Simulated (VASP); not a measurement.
# ZnNi3N (Pm-3m) in VASP: a series of runs

Runs on ZnNi3N. Level: r2SCAN. Tasks: single point.

All numbers are computed with VASP 6.6.1; they aren't measurements. Logs are shortened: lines on timing, memory, paths and dates and some standing lists are left out, and cuts for length are marked.

## Step 1: The cell of the first run

It takes space group Pm-3m (No. 221, cubic). Conventional cell: a = 3.757 Å, b = 3.757 Å, c = 3.757 Å, α = 90.00°, β = 90.00°, γ = 90.00°. Within 2.5 Å of Ni (site symmetry 4/mmm) lie 2 N at 1.88 Å. Within 3.5 Å of Zn (site symmetry m-3m) lie 12 Ni at 2.66 Å and 8 N at 3.25 Å. N (site symmetry m-3m) has 6 Ni at 1.88 Å within 2.5 Å.

## Step 2: Single point, r2SCAN

Input file POSCAR:

```
ZnNi3N
1.0
    3.7565497900      0.0000000000      0.0000000000
    0.0000000000      3.7565497900      0.0000000000
    0.0000000000      0.0000000000      3.7565497900
Ni Zn N
3 1 1
Direct
    0.0000000000      0.5000000000      0.5000000000
    0.5000000000      0.0000000000      0.5000000000
    0.5000000000      0.5000000000      0.0000000000
    0.0000000000      0.0000000000      0.0000000000
    0.5000000000      0.5000000000      0.5000000000
```

Input file INCAR.step1:

```
SYSTEM = ZnNi3N
PREC = Accurate
ENCUT = 660
ISMEAR = -5
SIGMA = 0.1
LREAL = .FALSE.
LASPH = .TRUE.
NELM = 120
NBANDS = 44
GGA = PE
ALGO = Normal
EDIFF = 1E-5
LWAVE = .TRUE.
LCHARG = .FALSE.
GGA_COMPAT = .FALSE.
```

Input file INCAR.step2:

```
SYSTEM = ZnNi3N
PREC = Accurate
ENCUT = 660
EDIFF = 1E-6
ISMEAR = -5
SIGMA = 0.1
LREAL = .FALSE.
LASPH = .TRUE.
NELM = 120
ALGO = Normal
ISIF = 2
LWAVE = .FALSE.
LCHARG = .TRUE.
METAGGA = R2SCAN
LMIXTAU = .TRUE.
LELF = .TRUE.
LVHAR = .TRUE.
NBANDS = 44
ISTART = 1
GGA_COMPAT = .FALSE.
```

Input file KPOINTS:

```
Automatic mesh
0
G
  5 5 5
  0 0 0
```

Potentials or basis: VASP PAW PBE potentials, release 64 (Ni_sv_GW, Zn, N).

On the command line:

```console
cat potpaw_PBE.64/Ni_sv_GW/POTCAR potpaw_PBE.64/Zn/POTCAR potpaw_PBE.64/N/POTCAR > POTCAR
cp INCAR.step1 INCAR
mpirun -np 1 vasp_std > vasp.out
cp INCAR.step2 INCAR
mpirun -np 1 vasp_std > vasp.out
```

OUTCAR:

```text
SYSTEM = ZnNi3N
   PREC = Accurate
   ENCUT = 660
   EDIFF = 1E-6
   ISMEAR = -5
   LREAL = .FALSE.
   LASPH = .TRUE.
   NELM = 120
   ISIF = 2
   METAGGA = R2SCAN
   ISTART = 1

 ion  position               nearest neighbor table
   1  0.000  0.500  0.500-   5 1.88   5 1.88   4 2.66   2 2.66   3 2.66   4 2.66   2 2.66   4 2.66
                             4 2.66   2 2.66   3 2.66   3 2.66   3 2.66   2 2.66
   2  0.500  0.000  0.500-   5 1.88   5 1.88   4 2.66   1 2.66   3 2.66   4 2.66   1 2.66   3 2.66
                             3 2.66   3 2.66   1 2.66   4 2.66   4 2.66   1 2.66
   3  0.500  0.500  0.000-   5 1.88   5 1.88   4 2.66   1 2.66   1 2.66   2 2.66   2 2.66   2 2.66
                             4 2.66   2 2.66   1 2.66   4 2.66   1 2.66   4 2.66
   4  0.000  0.000  0.000-   1 2.66   2 2.66   3 2.66   1 2.66   2 2.66   1 2.66   3 2.66   1 2.66
                             2 2.66   3 2.66   2 2.66   3 2.66
   5  0.500  0.500  0.500-   1 1.88   2 1.88   3 1.88   3 1.88   2 1.88   1 1.88

  LATTYP: Found a simple cubic cell.
 ALAT       =     3.7565497900

  Lattice vectors:

 A1 = (   3.7565497900,   0.0000000000,   0.0000000000)
 A2 = (   0.0000000000,   3.7565497900,   0.0000000000)
 A3 = (   0.0000000000,   0.0000000000,   3.7565497900)

Analysis of symmetry for initial positions (statically):
=====================================================================
 Subroutine PRICEL returns:
 Original cell was already a primitive cell.

 Routine SETGRP: Setting up the symmetry group for a
 simple cubic supercell.

 Subroutine GETGRP returns: Found 48 space group operations
 (whereof 48 operations were pure point group operations)
 out of a pool of 48 trial point group operations.

The static configuration has the point symmetry O_h .

Analysis of symmetry for dynamics (positions and initial velocities):
=====================================================================
 Subroutine PRICEL returns:
 Original cell was already a primitive cell.

 Routine SETGRP: Setting up the symmetry group for a
 simple cubic supercell.

 Subroutine GETGRP returns: Found 48 space group operations
 (whereof 48 operations were pure point group operations)
 out of a pool of 48 trial point group operations.

The dynamic configuration has the point symmetry O_h .

 Subroutine INISYM returns: Found 48 space group operations
 (whereof 48 operations are pure point group operations),
 and found     1 'primitive' translations

----------------------------------------------------------------------------------------

                                     Primitive cell

  volume of cell :      53.0112

  direct lattice vectors                    reciprocal lattice vectors
     3.756549790  0.000000000  0.000000000     0.266201716  0.000000000  0.000000000
     0.000000000  3.756549790  0.000000000     0.000000000  0.266201716  0.000000000
     0.000000000  0.000000000  3.756549790     0.000000000  0.000000000  0.266201716

  length of vectors
     3.756549790  3.756549790  3.756549790     0.266201716  0.266201716  0.266201716

  position of ions in fractional coordinates (direct lattice)
     0.000000000  0.500000000  0.500000000
     0.500000000  0.000000000  0.500000000
     0.500000000  0.500000000  0.000000000
     0.000000000  0.000000000  0.000000000
     0.500000000  0.500000000  0.500000000

  ion indices of the primitive-cell ions
   primitive index   ion index
                 1           1
                 2           2
                 3           3
                 4           4
                 5           5

----------------------------------------------------------------------------------------

 KPOINTS: Automatic mesh

Automatic generation of k-mesh.
 Grid dimensions read from file:
 generate k-points for:    5    5    5

 Generating k-lattice:

  Cartesian coordinates                     Fractional coordinates (reciprocal lattice)
     0.053240343  0.000000000  0.000000000     0.200000000  0.000000000  0.000000000
     0.000000000  0.053240343  0.000000000     0.000000000  0.200000000  0.000000000
     0.000000000  0.000000000  0.053240343     0.000000000  0.000000000  0.200000000

  Length of vectors
     0.053240343  0.053240343  0.053240343

  Shift w.r.t. Gamma in fractional coordinates (k-lattice)
     0.000000000  0.000000000  0.000000000

 TETIRR: Found     57 inequivalent tetrahedra from      750

 Subroutine IBZKPT returns following result:
 ===========================================

 Found     10 irreducible k-points:

 Following reciprocal coordinates:
            Coordinates               Weight
  0.000000  0.000000  0.000000      1.000000
  0.200000  0.000000  0.000000      6.000000
  0.400000  0.000000  0.000000      6.000000
  0.200000  0.200000  0.000000     12.000000
  0.400000  0.200000  0.000000     24.000000
  0.400000  0.400000  0.000000     12.000000
  0.200000  0.200000  0.200000      8.000000
  0.400000  0.200000  0.200000     24.000000
  0.400000  0.400000  0.200000     24.000000
  0.400000  0.400000  0.400000      8.000000
   k-points           NKPTS =     10   k-points in BZ     NKDIM =     10   number of bands    NBANDS=     44
   number of dos      NEDOS =    301   number of ions     NIONS =      5
   total plane-waves  NPLWV =  32768
   dimension x,y,z NGX =    32 NGY =   32 NGZ =   32
   dimension x,y,z NGXF=    64 NGYF=   64 NGZF=   64
   ions per type =               3   1   1
   NGX,Y,Z   is equivalent  to a cutoff of  14.16, 14.16, 14.16 a.u.
   NGXF,Y,Z  is equivalent  to a cutoff of  28.32, 28.32, 28.32 a.u.
 SYSTEM =  ZnNi3N
   PREC   = accura    normal or accurate (medium, high low for compatibility)
   ISTART =      1    job   : 0-new  1-cont  2-samecut
   ICHARG =      0    charge: 1-file 2-atom 10-const
   ISPIN  =      1    spin polarized calculation?
   LNONCOLLINEAR =      F non collinear calculations
   LSORBIT =      F    spin-orbit coupling
   LASPH  =      T    aspherical Exc in radial PAW
   ENCUT  =  660.0 eV  48.51 Ry    6.96 a.u.   7.87  7.87  7.87*2*pi/ulx,y,z
   NELM   =    120;   NELMIN=  2; NELMDL=  0     # of ELM steps
   EDIFF  = 0.1E-05   stopping-criterion for ELM
   LREAL  =      F    real-space projection
   EDIFFG = 0.1E-04   stopping-criterion for IOM
   NSW    =      0    number of steps for IOM
   IBRION =     -1    ionic relax: 0-MD 1-quasi-New 2-CG
   NFREE  =      0    steps in history (QN), initial steepest desc. (CG)
   ISIF   =      2    stress and relaxation
   ISYM   =      2    0-nonsym 1-usesym 2-fastsym
   POTIM  = 0.5000    time-step for ionic-motion
   TEBEG  =    0.0;   TEEND  =   0.0 temperature during run
   PSTRESS=    0.0 pullay stress
   NELECT =      71.0000    total number of electrons
   NUPDOWN=      -1.0000    fix difference up-down
   EMIN   =  10.00;   EMAX   =-10.00  energy-range for DOS
   EFERMI =   0.00;   METHOD = LEGACY
   ISMEAR =    -5;   SIGMA  =   0.10  broadening in eV -4-tet -1-fermi 0-gaus
   EFERMI_NEDOS =   21; number of points for ismear=-14 and -15
   IALGO  =     38    algorithm
   IMIX   =      4    mixing-type and parameters
     AMIX     =   0.40;   BMIX     =  1.00
     AMIX_MAG =   1.60;   BMIX_MAG =  1.00
  volume/ion in A,a.u.               =      10.60        71.55
  Fermi-wavevector in a.u.,A,eV,Ry     =   1.804562  3.410128 44.306609  3.256444
  Thomas-Fermi vector in A             =   2.864440
   LORBIT       =      0    0 simple, 1 ext, 2 COOP (PROOUT), +10 PAW based schemes
   METAGGA = R2SCAN    functional components
   LHFCALC =     F    Hartree Fock is set to
   AEXX    =    0.0000 exact exchange contribution
   IVDW    =     0    specifies the selected vdW correction
   LEPSILON=     F    determine dielectric tensor
   LRPA    =     F    only Hartree local field effects (RPA)
 non-spin polarized calculation
 Fermi weights with tetrahedron method with Bloechl corrections
  energy-cutoff  :      660.00
  volume of cell :       53.01
 maximum number of plane-waves:      2052
 NGX is ok and might be reduce to    32
   NGX = 15   NGY = 15   NGZ = 15

 number of electron      70.9999903 magnetization

 Free energy of the ion-electron system (eV)
  ---------------------------------------------------
  ext. energy  EPLUGINS =         0.00000000
  ---------------------------------------------------
  free energy    TOTEN  =       -57.59588383 eV

  energy without entropy =      -57.59588383  energy(sigma->0) =      -57.59588383

 E-fermi :   6.6117     XC(G=0): -14.2611

 val. band max:        6.4747963542   @ k =   0.2000   0.2000   0.2000
 cond. band min:       6.6636292780   @ k =   0.4000   0.4000   0.0000
 fundamental gap:      0.1888329238
 Fermi energy:         6.6117253311

 k-point     1 :       0.0000    0.0000    0.0000
  band No.  band energies     occupation
      1    -100.2143      2.00000
      2    -100.1980      2.00000
      3    -100.1980      2.00000
      4     -59.5574      2.00000
      5     -59.5574      2.00000
      6     -59.5574      2.00000
[... 36 lines left out ...]
     43      17.7574      0.00000
     44      19.3776      0.00000

 k-point     2 :       0.2000    0.0000    0.0000
  band No.  band energies     occupation
      1    -100.2131      2.00000
      2    -100.1995      2.00000
      3    -100.1984      2.00000
      4     -59.5573      2.00000
      5     -59.5573      2.00000
      6     -59.5572      2.00000
[... 36 lines left out ...]
     43      17.6196      0.00000
     44      17.9322      0.00000

 k-point     3 :       0.4000    0.0000    0.0000
  band No.  band energies     occupation
      1    -100.2100      2.00000
      2    -100.2029      2.00000
      3    -100.1987      2.00000
      4     -59.5567      2.00000
      5     -59.5567      2.00000
      6     -59.5565      2.00000
[... 318 lines left out ...]
     43      15.2779      0.00000
     44      19.2385      0.00000

 k-point    10 :       0.4000    0.4000    0.4000
  band No.  band energies     occupation
      1    -100.2048      2.00000
      2    -100.2031      2.00000
      3    -100.2031      2.00000
      4     -59.6230      2.00000
      5     -59.5224      2.00000
      6     -59.5224      2.00000
[... 36 lines left out ...]
     43      15.2971      0.00000
     44      19.3562      0.00000

------------------------ aborting loop because EDIFF is reached ----------------------------------------

  FORCE on cell =-STRESS in cart. coord.  units (eV):
  Direction    XX          YY          ZZ          XY          YZ          ZX
  --------------------------------------------------------------------------------------
  -------------------------------------------------------------------------------------
  Total       -2.1127838     -2.1127838     -2.1127838     -0.0000000     -0.0000000      0.0000000
  in kB      -63.8554837    -63.8554837    -63.8554837     -0.0000000     -0.0000000      0.0000000
  external PRESSURE =     -63.8554837 kB  Pullay stress =       0.0000000 kB

 VOLUME and BASIS-vectors are now :
 -----------------------------------------------------------------------------
  energy-cutoff  :      660.00
  volume of cell :       53.01
      direct lattice vectors                 reciprocal lattice vectors
     3.756549790  0.000000000  0.000000000     0.266201716  0.000000000  0.000000000
     0.000000000  3.756549790  0.000000000     0.000000000  0.266201716  0.000000000
     0.000000000  0.000000000  3.756549790     0.000000000  0.000000000  0.266201716

 POSITION                                       TOTAL-FORCE (eV/Angst)
 -----------------------------------------------------------------------------------
      0.00000      1.87827      1.87827         0.000000      0.000000      0.000000
      1.87827      0.00000      1.87827         0.000000      0.000000      0.000000
      1.87827      1.87827      0.00000         0.000000      0.000000      0.000000
      0.00000      0.00000      0.00000         0.000000      0.000000      0.000000
      1.87827      1.87827      1.87827         0.000000      0.000000      0.000000
 -----------------------------------------------------------------------------------
    total drift:                                0.000000     -0.000000     -0.000000

  FREE ENERGIE OF THE ION-ELECTRON SYSTEM (eV)
  ---------------------------------------------------
  free  energy   TOTEN  =       -57.5958838252 eV

  energy  without entropy=      -57.5958838252  energy(sigma->0) =      -57.59588383
```

Wall time 96 s (1 thread of AMD EPYC 9R45 (Zen 5), shared host); peak memory 0.18 GiB.

Results:

```yaml
Free_energy: -57.5959 eV
Pressure: -6.4 GPa
Band_gap_on_the_k_mesh: zero (an odd number of electrons rules out a gap without spin polarisation)
```

Caveat: the cell stands under tension; the PAW data sets were made with another functional, which shifts forces and pressure a little; the run has no spin polarisation; tetrahedron occupations give inexact forces and stress in metals.

## Step 3: Single point, r2SCAN

POSCAR is that of step 2.

Input file INCAR.step1:

```
SYSTEM = ZnNi3N
ALGO = Normal ; EDIFF = 1E-5
ENCUT = 660 ; GGA = PE
GGA_COMPAT = .False. ; ISMEAR = -5
LASPH = .True. ; LCHARG = .False.
LREAL = .False. ; LWAVE = .True.
NBANDS = 44 ; NELM = 120
PREC = Accurate ; SIGMA = 0.1
```

Input file INCAR.step2:

```
SYSTEM = ZnNi3N
ALGO = Normal ; EDIFF = 1E-6
ENCUT = 660 ; GGA_COMPAT = .False.
ISIF = 2 ; ISMEAR = -5
ISTART = 1 ; LASPH = .True.
LCHARG = .False. ; LMIXTAU = .True.
LREAL = .False. ; LWAVE = .False.
METAGGA = R2SCAN ; NBANDS = 44
NELM = 120 ; PREC = Accurate
SIGMA = 0.1
```

Input file KPOINTS:

```
k-points
0
Gamma
  5 5 5
  0 0 0
```

Potentials or basis: VASP PAW PBE potentials, release 64 (Ni_sv_GW, Zn, N).

On the command line:

```console
cat potpaw_PBE.64/Ni_sv_GW/POTCAR potpaw_PBE.64/Zn/POTCAR potpaw_PBE.64/N/POTCAR > POTCAR
cp INCAR.step1 INCAR
mpirun -np 1 vasp_std > vasp.out
cp INCAR.step2 INCAR
mpirun -np 1 vasp_std > vasp.out
```

Wall time 4 min (1 thread of AMD EPYC 7R43 (Zen 3), shared host); peak memory 0.18 GiB.

The run converged. Its results:

| Property | Result |
| --- | --- |
| Free energy | -57.5959 eV |
| Pressure | -6.4 GPa |
| Band gap on the k mesh | zero (an odd number of electrons rules out a gap without spin polarisation) |

Levels at points of the mesh, in eV from the Fermi level:
```tsv
k point	band 33	band 34	band 35	band 36	band 37	band 38	band 39	band 40
(0.00, 0.00, 0.00)	-0.72	-0.72	-0.72	-0.42	1.70	3.91	3.91	3.91
```

Caveat: the cell stands under tension; the PAW data sets were made with another functional, which shifts forces and pressure a little; the run has no spin polarisation; tetrahedron occupations give inexact forces and stress in metals.
